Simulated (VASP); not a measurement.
# Band-edge properties of PtF2, part 3 of 3

Wanted: where the band edges of PtF2 lie, how heavy the carriers are and how strain moves the gap. The cell is generated by rule, not measured, and may not be a known phase.

VASP 6.6.1, plane waves and PAW; the level of theory is named at each step.

Still holding for the runs below: The k-mesh is coarse for a metal.

So far. Step 3 (Bands on a dense mesh): At 44.9 GPa the cell is away from the equilibrium volume of this level: left free, it would expand. Step 5 (Orbitals for bands with HSE06): The run ends at a pressure of 55.36 GPa.

The structure was built from a prototype and need not be the compound's stable phase.

## 6. Bands with HSE06

This step: HSE06; plane waves and PAW (Pt, F); invented cell (VASP 6.6.1).

A quarter of screened exact exchange corrects much of the semilocal gap error; its cost forces a coarser mesh.

The input, INCAR:

```
SYSTEM = PtF2
PREC = Accurate
ENCUT = 520
EDIFF = 1E-06
NELM = 100
ISMEAR = 0
SIGMA = 0.02
LREAL = .FALSE.
ALGO = Normal
LHFCALC = .TRUE.
AEXX = 0.25
GGA = PE
HFSCREEN = 0.2
LASPH = .TRUE.
NBANDS = 18
PRECFOCK = Fast
LORBIT = 11
LWAVE = .FALSE.
LCHARG = .FALSE.
KPAR = 4
ISIF = 2
```

The input, POSCAR:

```
PtF2
1.0
    0.0000000000      2.4978500000      2.4978500000
    2.4978500000      0.0000000000      2.4978500000
    2.4978500000      2.4978500000      0.0000000000
Pt F
1 2
Direct
    0.0000000000      0.0000000000      0.0000000000
    0.2500000000      0.2500000000      0.2500000000
    0.7500000000      0.7500000000      0.7500000000
```

The input, KPOINTS:

```
Automatic mesh
0
Gamma
6 6 6
0 0 0
```

The input, KPOINTS_OPT:

```
Line mode
8
Line-mode
Reciprocal
  0.00000000   0.00000000   0.00000000 GAMMA
  0.50000000   0.00000000   0.50000000 X

  0.50000000   0.00000000   0.50000000 X
  0.50000000   0.25000000   0.75000000 W

  0.50000000   0.25000000   0.75000000 W
  0.37500000   0.37500000   0.75000000 K

  0.37500000   0.37500000   0.75000000 K
  0.00000000   0.00000000   0.00000000 GAMMA

  0.00000000   0.00000000   0.00000000 GAMMA
  0.50000000   0.50000000   0.50000000 L

  0.50000000   0.50000000   0.50000000 L
  0.62500000   0.25000000   0.62500000 U

  0.62500000   0.25000000   0.62500000 U
  0.50000000   0.25000000   0.75000000 W

  0.50000000   0.25000000   0.75000000 W
  0.50000000   0.50000000   0.50000000 L

  0.50000000   0.50000000   0.50000000 L
  0.37500000   0.37500000   0.75000000 K

  0.62500000   0.25000000   0.62500000 U
  0.50000000   0.00000000   0.50000000 X
```

The projector-augmented-wave data sets are Pt and F (PBE family, release 64).

The WAVECAR or CHGCAR of an earlier step is read.

Launch:

```
$ mpirun -np 4 vasp_std
```

The log of the run:

```text
[banner, memory and clock lines left out]
running    4 mpi-ranks, on    1 nodes
 distrk:  each k-point on    1 cores,    4 groups
 distr:  one band on    1 cores,    1 groups

 POSCAR found type information on POSCAR PtF
 POSCAR found :  2 types and       3 ions
 LDA part: xc-table for (Slater+PW92), standard interpolation
 found WAVECAR, reading the header
 POSCAR, INCAR and KPOINTS ok, starting setup
 FFT: planning ... GRIDC
 FFT: planning ... GRID_SOFT
 FFT: planning ... GRID
 reading WAVECAR
 the WAVECAR file was read successfully
 initial charge from wavefunction
 entering main loop
       N       E                     dE             d eps       ncg     rms          rms(c)
DAV:   1    -0.128309552722E+02   -0.12831E+02   -0.48717E-01   576   0.618E+00    0.867E-01
DAV:   2    -0.128384561519E+02   -0.75009E-02   -0.22978E-02   602   0.130E+00    0.658E-01
DAV:   3    -0.128374704022E+02    0.98575E-03   -0.23620E-03   598   0.472E-01    0.416E-01
DAV:   4    -0.128372329624E+02    0.23744E-03   -0.28551E-04   604   0.161E-01    0.229E-01
DAV:   5    -0.128371576679E+02    0.75294E-04   -0.82940E-05   596   0.104E-01    0.125E-01
DAV:   6    -0.128371379257E+02    0.19742E-04   -0.13020E-05   592   0.404E-02    0.730E-02
DAV:   7    -0.128371343988E+02    0.35269E-05   -0.44730E-06   592   0.236E-02    0.440E-02
DAV:   8    -0.128371343534E+02    0.45491E-07   -0.18836E-06   514   0.150E-02
   1 F= -.12837134E+02 E0= -.12836810E+02  d E =-.649068E-03
 Start KPOINTS_OPT (optional k-point list driver)
k-point batch [1-16\80]
       N       E                     dE             ncg
DAV:   1     0.199329360120E+04   -0.10958E+05      600
DAV:   2    -0.892949542098E+03   -0.28862E+04      616
DAV:   3    -0.102960644726E+04   -0.13666E+03      614
DAV:   4    -0.103146858928E+04   -0.18621E+01      612
DAV:   5    -0.103147821682E+04   -0.96275E-02      618
DAV:   6    -0.103147828727E+04   -0.70450E-04      608
DAV:   7    -0.103147828795E+04   -0.67938E-06      494
[...]
k-point batch [65-80\80]
       N       E                     dE             ncg
DAV:   1     0.206090354786E+04   -0.13206E+05      576
DAV:   2    -0.921408132655E+03   -0.29823E+04      662
DAV:   3    -0.106110936697E+04   -0.13970E+03      646
DAV:   4    -0.106293739892E+04   -0.18280E+01      632
DAV:   5    -0.106294763066E+04   -0.10232E-01      628
DAV:   6    -0.106294769777E+04   -0.67110E-04      644
DAV:   7    -0.106294769841E+04   -0.64167E-06      508
```

Wall time 31 min (4 MPI ranks of Intel Xeon Platinum 8488C (Sapphire Rapids), shared host); peak memory 1.2 GiB; 2.1 h of CPU time.

From OUTCAR (step 6):

```text
   k-points           NKPTS =     16   k-points in BZ     NKDIM =    216   number of bands    NBANDS=     18

   NELECT =      24.0000    total number of electrons

  exchange ACFDT corr.  =         0.00000000  see jH, gK, PRB 81, 115126

 E-fermi :   7.1481

 k-point     1 :       0.0000    0.0000    0.0000
  band No.  band energies     occupation
    ...
      6       0.1071      2.00000
      7       0.1071      2.00000
      8       0.1071      2.00000
      9       3.6109      2.00000
     10       3.6109      2.00000
     11       8.3999      0.00000
     12       8.4964      0.00000
     13       8.4964      0.00000
     14       8.4964      0.00000
     15      19.6988      0.00000
    ...

  Total        9.4215638      9.4215638      9.4215638      0.0000000     -0.0000000      0.0000000
  in kB      484.2889028    484.2889028    484.2889028      0.0000000     -0.0000000      0.0000000
  external PRESSURE =     484.2889028 kB  Pullay stress =       0.0000000 kB

 POSITION                                       TOTAL-FORCE (eV/Angst)
 -----------------------------------------------------------------------------------
      0.00000      0.00000      0.00000        -0.000000     -0.000000     -0.000000
      1.24893      1.24893      1.24893        -0.000000     -0.000000     -0.000000
      3.74678      3.74678      3.74678         0.000000      0.000000      0.000000
 -----------------------------------------------------------------------------------
    total drift:                                0.000001      0.000001      0.000001

  FREE ENERGIE OF THE ION-ELECTRON SYSTEM (eV)
  ---------------------------------------------------
  free  energy   TOTEN  =       -12.8371343534 eV

  energy  without entropy=      -12.8364852852  energy(sigma->0) =      -12.83680982

[... 7 parts as in an earlier step ...]

[... 9 further parts left out ...]
```

This step gave:

- SCF cycles: 8
- free energy (TOTEN): -12.84 eV
- energy at zero smearing: -12.84 eV
- Fermi energy: 7.148 eV
- pressure: 48.43 GPa

The electronic bands at the labelled points (eV, zero at the Fermi level; # counts the bands kept):

| point | #6 | #7 | #8 | #9 | #10 |
| --- | --- | --- | --- | --- | --- |
| Γ | -3.54 | 1.25 | 1.35 | 1.35 | 1.35 |
| 0.57 of the way | -3.09 | -0.27 | 0.09 | 0.09 | 4.64 |
| X | -2.91 | -2.10 | -0.50 | -0.50 | 8.19 |
| 0.43 of the way | -2.88 | -1.98 | -0.77 | -0.46 | 8.18 |
| W | -2.77 | -1.49 | -1.49 | -0.41 | 8.17 |
| 0.43 of the way | -2.82 | -1.66 | -1.24 | -0.35 | 8.11 |
| K | -2.85 | -1.70 | -1.11 | -0.24 | 8.03 |
| 0.43 of the way | -2.86 | -0.64 | -0.37 | 0.64 | 5.16 |
| Γ | -3.54 | 1.25 | 1.35 | 1.35 | 1.35 |
| 0.57 of the way | -3.15 | -0.70 | 0.79 | 0.79 | 4.13 |
| L | -3.19 | -1.96 | 0.55 | 0.55 | 6.85 |
| 0.57 of the way | -2.96 | -1.79 | -0.43 | 0.15 | 7.38 |
| U | -2.85 | -1.70 | -1.11 | -0.24 | 8.03 |
| 0.43 of the way | -2.83 | -1.68 | -1.18 | -0.31 | 8.08 |
| W | -2.77 | -1.49 | -1.49 | -0.41 | 8.17 |
| 0.43 of the way | -2.97 | -1.73 | -0.65 | 0.01 | 7.54 |
| L | -3.19 | -1.96 | 0.55 | 0.55 | 6.85 |
| 0.43 of the way | -3.04 | -1.87 | -0.05 | 0.30 | 7.16 |
| K | -2.85 | -1.70 | -1.11 | -0.24 | 8.03 |
| jump to U | -2.85 | -1.70 | -1.11 | -0.24 | 8.03 |
| 0.43 of the way | -2.88 | -1.98 | -0.77 | -0.41 | 8.17 |
| X | -2.91 | -2.10 | -0.50 | -0.50 | 8.19 |

Of the projections kept (Pt, F), the largest for each band there; the rest of the weight can lie on other orbitals:

| point | #6 | #7 | #8 | #9 | #10 |
| --- | --- | --- | --- | --- | --- |
| Γ | Pt 1.00 | Pt 0.76 | Pt 0.73 | Pt 0.73 | Pt 0.73 |
| X | Pt 1.00 | Pt 0.95 | Pt 0.79 | Pt 0.79 | Pt 0.72 |
| W | Pt 0.87 | Pt 0.90 | Pt 0.90 | Pt 0.78 | Pt 0.73 |
| K | Pt 0.96 | Pt 0.91 | Pt 0.84 | Pt 0.77 | Pt 0.73 |
| Γ | Pt 1.00 | Pt 0.76 | Pt 0.73 | Pt 0.73 | Pt 0.73 |
| L | Pt 0.99 | Pt 0.96 | Pt 0.73 | Pt 0.73 | Pt 0.69 |

The electronic bands as a text plot (rows in eV, shown from -8.0 to 1.3 only):

```
    1.2 |**                    *******
    0.8 |  *                ****    * ***
    0.4 |   *              *  *          ****        ******
    0.0 |    **           *   *      *      ***     * *   ****
   -0.4 |    *************  **                 ***** *     *  ***
   -0.8 |          **      ***        *      *              *  *
   -1.2 |      *     * *****           *      **** **        **
   -1.6 |            *****                   ********       **
   -2.0 |       *****                   *****        *******  ***
   -2.4 |
   -2.7 |        *************               ********       *****
   -3.1 |  *********************     ****************************
   -3.5 |***                   ******
   -3.9 |
   -4.3 |
   -4.7 |
   -5.1 |
   -5.5 |
   -5.9 |
   -6.2 |
   -6.6 |        *********                     *****          ***
   -7.0 |****   *         * ********          *     *        *
   -7.4 | *  ***           *   ***  **       *             **
   -7.8 |      ************    *      **   ************   *******
         Γ       X    W  K        Γ      L     U  W     L   K|U X
```

Of the bands kept, 3 cross the Fermi level on this path.

## 7. Summary of results

| Quantity | Value |
| --- | --- |
| gap, PBEsol | none |
| gap with spin-orbit coupling | none |
| gap, HSE06 without spin-orbit coupling | none |

**Reading.** At this level the bands overlap or touch. Masses were not obtained, since there is no gap at this level. The strain response was not obtained, since there is no gap at this level.

[Lines on the potential files, build, host, timing and source positions are cut from VASP's logs without a mark.]

[Logs are printed without paths, hosts, clocks, repeated set-up lines and the standing remarks that a program may print on its own settings, such as how far it seeks lower states.]

[Hosts, paths, dates, database ids (printed as entryN), source tags and the programs' standing remarks are cut or masked in the printed files.]

[In band tables of VASP the shares of atoms and orbitals are scaled to a sum of 1 inside the atoms' spheres.]
